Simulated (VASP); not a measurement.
Given:

```
Tc
1.0
    2.73936     0.00000     0.00000
   -1.36968     2.37236     0.00000
    0.00000     0.00000     8.76968
Tc
4
Direct
  0.97937   0.00234   0.99573
  0.01316   0.00465   0.51018
  0.35749   0.66616   0.24858
  0.64998   0.32685   0.74551
```

These are PBE GGA, VASP's PBE PAW potentials (set 64) (plane waves; VASP) values and carry that method's errors. Settings: 300 eV cut-off, 7×7×2 Γ-centred mesh, Fermi-Dirac smearing of 0.10 eV, potentials Tc_pv.

At this cut-off the stress carries a Pulay error, which pulls relaxed volumes low.

### Question
Give the force on each atom (eV/Å).

### Answer

```json
[
 {"atom": "Tc1", "Fx": "0.282", "Fy": "-0.035", "Fz": "0.819"},
 {"atom": "Tc2", "Fx": "-0.147", "Fy": "-0.096", "Fz": "-1.330"},
 {"atom": "Tc3", "Fx": "-0.306", "Fy": "0.014", "Fz": "-0.124"},
 {"atom": "Tc4", "Fx": "0.171", "Fy": "0.117", "Fz": "0.635"}
]
```

### Question
Give the stress tensor in GPa (positive for a compressed cell).

### Answer

```
3.61  0.94  0.31
0.94  3.36  0.25
0.31  0.25  4.92
```
The pressure is its mean diagonal, 3.96 GPa.

The structure comes from a computed database's Tc entry; how it stands against other phases isn't given here. The cell was not relaxed at this level, atoms are displaced from their ideal sites.
